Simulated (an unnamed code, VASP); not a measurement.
# B2O in two plane-wave programs, part 2 of 2

Aim: how closely do two programs agree when they are given the same cell, functional and k mesh? The cell is generated by rule, not measured, and may not be a known phase. The cell is taken from a series of runs on this material, whose earlier steps may have relaxed, scaled, displaced or heated it; both programs get it as it stands.

VASP 6.6.1 and the unnamed code.

So far: Starting point; VASP: zone-centre phonons, PBEsol.

The structure was built from a prototype and need not be the compound's stable phase.

## 3. The unnamed code: zone-centre phonons, PBEsol

Level of this step: the unnamed code beside VASP: Kohn-Sham DFT, plane waves, PBEsol (unnamed code).

The unnamed code runs on its default PAW (the set named soft_2) files.

The same cell, functional, mesh and smearing now go to the unnamed code, which takes its cutoff from its data sets.

The input, input.yaml:

```yaml
crystal:
  lattice:
    - [0.0, 2.4388108042, 2.4388108042]
    - [2.4388108042, 0.0, 2.4388108042]
    - [2.4388108042, 2.4388108042, 0.0]
  atoms:
    - { symbol: B, position: [0.25, 0.25, 0.25] }
    - { symbol: B, position: [0.75, 0.75, 0.75] }
    - { symbol: O, position: [0.0, 0.0, 0.0] }
kpoints:
  mp_grid: { grid: [16, 16, 16] }
hamiltonian:
  xc: pbesol
scf:
  occupations: { method: methfessel_paxton, width: 0.15 }
output:
  eigenvalues: true
phonons:
  method: dfpt
  qmesh: [4, 4, 4]
  temperatures: { t_max: 1000, t_step: 50 }
  qpath:
    path:
      - [[0.0, 0.0, 0.0], [0.5, 0.0, 0.5], [0.625, 0.25, 0.625]]
      - [[0.375, 0.375, 0.75], [0.0, 0.0, 0.0], [0.5, 0.5, 0.5], [0.5, 0.25, 0.75], [0.5, 0.0, 0.5]]
    npoints: 10
```

Started as:

```bash
dft run input.yaml --threads 4 --pin off --max-ram 7168MiB --backend cpu --events-out ev --progress --plain --runs-dir out
```

Numbers of over 12 decimals in the logs are rounded to 6 here.

The log of the run:

```text
Warning: phonons: the dynamical matrix that this run interpolates holds no multipole term above the dipole-dipole one, and a site of this crystal is no centre of inversion, so its interpolated transverse optical and acoustic branches and sound speeds can stay off near Gamma, and the density of states and the thermodynamics with them. What a run solves at a wave vector of phonons.qpoints, Gamma apart, where the deck admits one, is free of this, and under fd what a larger phonons.supercell samples
Engine: dft, aarch64-unknown-linux-gnu
Pseudopotentials: kind: paw
Pseudopotential: B, paw, valence charge 3, recommended cutoff 420 eV (normal), B.paw
Pseudopotential: O, paw, valence charge 6, recommended cutoff 420 eV (normal), O.paw
Functional definition: PBEsol
  exchange = pbesol_x
  correlation = pbesol_c
Crystal: 3 atoms, lattice volume = 29.011 Å³
Basis set: ecut = 420 eV, 537 PW (Γ), exchange–correlation on 48×48×48 points (8 copies of the dense FFT grid, shifted against one another)
Bands: 10, of which v1, the nominal top of the filled ones, is band 6 counted from 1 (5 counted from 0)
Symmetry: 48 space group operations
k-points: 145 of 4096
Non-local potential: B, projectors of the file, l = 0: 2, l = 1: 2, l = 2: 1
Non-local potential: O, projectors of the file, l = 0: 2, l = 1: 2, l = 2: 1
PAW form: soft (Blöchl's): semilocal exchange-correlation on the pseudo side does not see the compensation charge
PAW frozen core: B, regenerated for the run's functional, and the local potential with it (the file was generated under x = pbe(κ = 0.804, μ = 0.219515), c = pbe(β = 0.066725))
PAW frozen core: O, regenerated for the run's functional, and the local potential with it (the file was generated under x = pbe(κ = 0.804, μ = 0.219515), c = pbe(β = 0.066725))
PAW one-centre angular grid: B, 110 points (default); XC on 64 Gauss nodes
PAW one-centre angular grid: O, 110 points (default); XC on 64 Gauss nodes
Initial density: superposition of atomic densities (neutral atoms: chi_scale 0, normalization atom), corrected by the library's trained network
Initial wavefunctions: pseudopotential atomic-orbital guess
Functional: x = pbesol(κ = 0.804, μ = 0.123457), c = pbesol(β = 0.046)
SCF iter   1: F=—  HF=-856.858610 eV  |F-HF|=—  |Δ(HF+E_count)|=         —  Δρ=2.47e-2  dr2=1.84e-1  ethr=1.77e-3  ⟨swp⟩=4.7  Hψ=8237  notcnv=0
preconditioner: auto → none  [metal: Δε(μ)=0.015 eV  Ē_g=10.355 eV  σ=0.150 eV  W_gap=0.08  n_scr=8 (ndim 8)  ℏωp=23.9 eV  f_vac=0.000  D(μ)=1.41/eV (n_scr^D=14)  sad-step TF]
SCF iter   2: F=—  HF=-856.842329 eV  |F-HF|=—  |Δ(HF+E_count)|=   1.63e-2  S|Δr|=    0.00e0  Δρ=1.56e-2  dr2=8.07e-2  ethr=1.53e-3  ⟨swp⟩=1.0  Hψ=2610  notcnv=0
SCF iter   3: F=—  HF=-856.829809 eV  |F-HF|=—  |Δ(HF+E_count)|=   1.25e-2  S|Δr|=    0.00e0  Δρ=2.55e-3  dr2=2.26e-3  ethr=6.73e-4  ⟨swp⟩=1.0  Hψ=1450  notcnv=0
SCF iter   4: F=—  HF=-856.829436 eV  |F-HF|=—  |Δ(HF+E_count)|=   3.73e-4  S|Δr|=    0.00e0  Δρ=1.42e-4  dr2=1.57e-6  ethr=1.88e-5  ⟨swp⟩=1.2  Hψ=1529  notcnv=0
SCF iter   5: F=—  HF=-856.829439 eV  |F-HF|=—  |Δ(HF+E_count)|=   2.69e-6  S|Δr|=    0.00e0  Δρ=1.60e-5  dr2=5.25e-8  ethr=1.30e-8  ⟨swp⟩=2.2  Hψ=2195  notcnv=0
SCF iter   6: F=—  HF=-856.829439 eV  |F-HF|=—  |Δ(HF+E_count)|=   8.74e-9  S|Δr|=    0.00e0  Δρ=7.46e-7  dr2=8.68e-11  ethr=4.37e-10  ⟨swp⟩=1.9  Hψ=1974  notcnv=0
SCF iter   7: F=-856.829439 eV  HF=-856.829439 eV  |F-HF|=2.27e-13  |Δ(HF+E_count)|=  2.93e-11  S|Δr|=    0.00e0  Δρ=5.85e-8  dr2=9.01e-13  ethr=1.00e-12  ⟨swp⟩=5.0  Hψ=5743  notcnv=0
SCF 1 converged in 7 iterations: F = -856.829439 eV  dr2 = 9.01e-13
  greatest PAW one-centre occupation: 0.907 electrons in one spin orbital (limit 2), on the O atom at site 2 (counted from 0), in its partial waves of l = 0
Initial density: read from a saved state, or passed on in memory by an earlier SCF of this step, an earlier step, the calling program or the single point that the run made first
iter 1 solved again at ethr=1.21e-7 eV; its pass at ethr=3.10e-3 eV (dr2=1.45e-5 eV) is discarded
SCF iter   1: F=—  HF=-856.829439 eV  |F-HF|=—  |Δ(HF+E_count)|=         —  Δρ=5.14e-7  dr2=2.52e-11  ethr=1.21e-7  ⟨swp⟩=2.9  Hψ=11798  notcnv=0
eigensolver tolerance schedule: the retry pair's looser diagonalisation over-reported the residual by 575233.97 of it (diagonalisation noise at an unbounded share of the residual, at the tolerance the schedule requests for it); recorded, not acted on — ethr = c·dr2/N_el stays at c = 1.0e-1
preconditioner: auto → none  [metal: Δε(μ)=0.045 eV  Ē_g=10.436 eV  σ=0.150 eV  W_gap=0.25  n_scr=8 (ndim 8)  ℏωp=23.9 eV  f_vac=0.000  D(μ)=1.54/eV (n_scr^D=14)]
SCF iter   2: F=—  HF=-856.829439 eV  |F-HF|=—  |Δ(HF+E_count)|=   4.13e-7  S|Δr|=    0.00e0  Δρ=2.33e-7  dr2=3.97e-12  ethr=1.00e-12  ⟨swp⟩=1.1  Hψ=5066  notcnv=0
SCF iter   3: F=-856.829439 eV  HF=-856.829439 eV  |F-HF|=0.00e0  |Δ(HF+E_count)|=  2.27e-13  S|Δr|=    0.00e0  Δρ=1.46e-7  dr2=1.52e-12  ethr=1.00e-12  ⟨swp⟩=1.0  Hψ=3480  notcnv=0
SCF 2 converged in 3 iterations: F = -856.829439 eV  dr2 = 1.52e-12
phonons: the bands overlap, so this run is a metal and interpolates without the dipole-dipole term. If the crystal is really an insulator or semiconductor, its LO-TO splitting is missing
NSCF: frozen V_eff on 145 k-points
NSCF: frozen V_eff on 349 k-points
DFPT response loops at q = (0, 0, 0) (fractional): preconditioner auto → Kerker (q_TF=auto, 2.355 Å⁻¹) (partly filled bands, converged f_vac=0.000); β = 1.00, the filter's whole step (`scf.mixing.beta` (0.50) is not read by the response loops under this deck's `scf.mixing.preconditioner`; to damp them name `kerker` or `kerker_dos`, under which they read `scf.mixing.beta`, and type it under 1.00, their step now; both keys bind the ground state too); Broyden in place of MSR1
NSCF: frozen V_eff on 4352 k-points
DFPT response loops at q = (0, 0, 0.25) (fractional): mixed as the last ones told, above
NSCF: frozen V_eff on 2196 k-points
DFPT response loops at q = (0, 0, -0.5) (fractional): mixed as the last ones told, above
NSCF: frozen V_eff on 2320 k-points
DFPT response loops at q = (0, 0.25, 0.25) (fractional): mixed as the last ones told, above
NSCF: frozen V_eff on 8192 k-points
DFPT response loops at q = (0, 0.25, -0.5) (fractional): mixed as the last ones told, above
NSCF: frozen V_eff on 4352 k-points
DFPT response loops at q = (0, 0.25, -0.25) (fractional): mixed as the last ones told, above
NSCF: frozen V_eff on 1242 k-points
DFPT response loops at q = (0, -0.5, -0.5) (fractional): mixed as the last ones told, above
NSCF: frozen V_eff on 2320 k-points
DFPT response loops at q = (0.25, -0.5, -0.25) (fractional): mixed as the last ones told, above
SCF converged after 7 iterations
Stability not checked: this state was not tested for a lower state beside it, because cold or Methfessel-Paxton smearing, or corrected tetrahedra, fill the levels in a way that the test cannot read (fill_not_monotonic; see scf.lower_state_search)
Free energy (F): -856.829439 eV
Harris-Foulkes:  -856.829439 eV  (|F-HF|=2.27e-13)
Internal energy: -856.832364 eV  (E = F + TS)
E sigma→0 (E₀):  -856.830170 eV
Entropy (-TS):   0.002925 eV (0.975 meV/atom)
Fermi energy:    7.336476 eV
--- Per-component energies (eV) ---
  E_band       = -9.277517
  E_kinetic    = 242.981372
  E_local      = -405.407503  (includes V_loc(G=0)·N_el)
  E_nonlocal   = 78.975903
  E_hartree    = 136.255681
  E_xc         = -129.753549
  E_vxc        = -160.535707  (∫ρ·V_xc dr)
  E_paw        = -300.313721  (= ΣΔE_a)
  E_vpaw       = -37.805085  (= ΣTr[D̂ρ^β])
  E_aug_tail   = 0.002145  (compensation charges beyond the density's cutoff)
  E_ewald      = -479.637404
  E_core_change = 0.064710  (= ΣΔE_core)
  E_smearing   = 0.002925  (= −TS)
  E_closure    = -0.000000  (closes the sum)
  Σ components = -856.829439   (vs F -856.829439, Δ=0.00e0)
--- Band table (eV; the first three rows and the last of 145) ---
  k-point 0: bands = ["-13.7719", "-0.1225", "1.9004", "1.9004", "1.9004", "7.0029", "7.0029", "7.0029", "9.4326", "13.3145"]
  k-point 1: bands = ["-13.7486", "-0.3222", "1.8635", "1.8635", "2.0284", "6.8468", "7.0729", "7.0729", "9.6984", "13.1768"]
  k-point 2: bands = ["-13.6809", "-0.7929", "1.7641", "1.7641", "2.2737", "6.5932", "7.2642", "7.2642", "10.2654", "12.8363"]
  k-point 144: bands = ["-12.8517", "-1.8282", "-1.8282", "-0.6031", "6.5167", "6.8656", "6.8656", "7.3118", "11.1634", "11.1634"]
--- Phonons (Γ-DFPT): 2 representative perturbations + reference (Σ response iterations 6) ---
  ASR residual: 2.126e-5 → 0.000e0 eV/Å²; symmetrization residual: 7.140e-7 eV/Å²
  ASR residual per site (eV/Å²): 2.13e-5 2.13e-5 1.41e-5
  Γ frequencies (cm⁻¹): -549.30 -549.30 -549.30 -411.58 -411.58 -411.58 0.00 0.00 0.00
--- Phonons (arbitrary-q DFPT): 8 irreducible q on the 4×4×4 mesh ---
  q = [0.0000, 0.0000, 0.0000] (star 1, of the zone-centre solve; hermiticity 1.40e-7, symmetrization 6.65e-14): -549.30 -549.30 -549.30 -411.58 -411.58 -411.58 -0.00 0.00 0.00
  q = [0.0000, 0.0000, 0.2500] (star 8, 2 solved perturbations on 2176 of 4096 k-point pairs; hermiticity 5.88e-8, symmetrization 5.62e-9): -623.55 -577.10 -577.10 -387.65 -383.45 -383.45 -257.17 -257.17 -203.87
  q = [0.0000, 0.0000, -0.5000] (star 4, 2 solved perturbations on 1098 of 4096 k-point pairs; hermiticity 2.56e-6, symmetrization 1.32e-6): -833.99 -650.24 -650.24 -503.97 -458.96 -458.96 -324.04 -324.04 -286.58
  q = [0.0000, 0.2500, 0.2500] (star 6, 4 solved perturbations in 3616 linear systems a pass and spin channel, the states on 1160 of 4096 k-point pairs; hermiticity 5.60e-8, symmetrization 2.05e-8): -657.52 -643.76 -643.76 -408.99 -356.47 -356.47 -309.42 -194.91 -194.91
  q = [0.0000, 0.2500, -0.5000] (star 24, 4 solved perturbations in 12544 linear systems a pass and spin channel, the states on 4096 of 4096 k-point pairs; hermiticity 4.16e-8, symmetrization 4.10e-9): -790.16 -681.91 -672.81 -484.07 -429.17 -394.26 -369.19 -310.15 -235.05
  q = [0.0000, 0.2500, -0.2500] (star 12, 4 solved perturbations in 6672 linear systems a pass and spin channel, the states on 2176 of 4096 k-point pairs; hermiticity 4.97e-8, symmetrization 1.16e-14): -712.77 -671.05 -555.00 -476.92 -411.97 -404.00 -389.42 -330.18 -242.38
  q = [0.0000, -0.5000, -0.5000] (star 3, 4 solved perturbations in 1940 linear systems a pass and spin channel, the states on 621 of 4096 k-point pairs; hermiticity 5.21e-8, symmetrization 6.50e-10): -755.72 -755.72 -733.56 -491.01 -347.82 -312.51 -312.51 -252.45 -252.45
  q = [0.2500, -0.5000, -0.2500] (star 6, 4 solved perturbations in 3498 linear systems a pass and spin channel, the states on 1160 of 4096 k-point pairs; hermiticity 1.40e-6, symmetrization 7.44e-7): -788.05 -788.05 -657.23 -528.92 -456.93 -434.16 -359.13 -359.13 -179.64
  sum rule: each row above includes the acoustic sum rule's correction from the zone centre's row sums; it moved no ω² by more than (0.73 cm⁻¹)²
  mesh force constants: q→R imaginary residual 1.03e-18; ASR residual 2.126e-5 → 0.000e0 eV/Å²; symmetrization residual 1.421e-14 eV/Å²
  interpolated dispersion: 62 rows × 9 modes
  density of states and harmonic sums: on the 24×24×24 q-mesh, interpolated from the force constants of a 4×4×4 supercell (no non-analytic term)
  largest difference from the sums on the solved wave vectors: F 0.00e0 eV, S 0.00e0 and C_V 0.00e0 eV/K
  zero-point energy: -0.000000 eV/cell   skipped modes (ω ≤ 0): 3717, of them read as no rigid motion or as one in doubt: 3714 (9.000e0 modes/cell left out, lowest -833.99 cm⁻¹)   left out of the sums: 1.00e0 of the cell's modes: C_V's classical limit lies that fraction below 3 k_B per atom; for a crystal, a wire or a layer, F and S can be off by more, and a phonons.interpolated_qmesh denser along its periods is the remedy for the sampling
```

Run time: 2.9 min. Hardware: 4 threads of Arm Neoverse V2, shared host.

## 4. Side by side

Known differences besides the potentials themselves: VASP's run holds the zone centre alone; the cutoff is 420 eV in the unnamed code and 600 eV in VASP; the unnamed code makes its cores anew for this functional, VASP keeps those of its PBE data sets. Total energies have different zeros and are not compared.

Both answers:

| quantity | unnamed code | VASP | difference |
| --- | --- | --- | --- |
| optical mode 1 to 3 (imaginary, printed as negative) (cm⁻¹) | -549.3 | -547.0 | -2.3 |
| optical mode 4 to 6 (imaginary, printed as negative) (cm⁻¹) | -411.6 | -412.0 | +0.4 |

Modes are paired by rising frequency, not by their patterns, so a pair may set unlike modes beside each other; they are those without the splitting of longitudinal modes.

## 5. What came out

```
r.m.s. difference of the optical zone-centre modes, each program's sorted by frequency (zone-centre phonons, PBEsol) : 1.7 cm⁻¹
```

The r.m.s. difference of the optical zone-centre modes, each program's sorted by frequency is 1.7 cm⁻¹ (zone-centre phonons, PBEsol). Such differences can come from data sets, numerical settings and the points named under the comparisons, not from the functional's error against experiment.

[Lines on the potential files, build, host, timing and source positions are cut from VASP's logs without a mark.]

[Logs are printed without paths, hosts, clocks, repeated set-up lines and the standing remarks that a program may print on its own settings, such as how far it seeks lower states.]

[Hosts, paths, dates, database ids (printed as entryN), source tags and the programs' standing remarks are cut or masked in the printed files.]

[VASP runs that did not converge can be left out without a line of their own.]
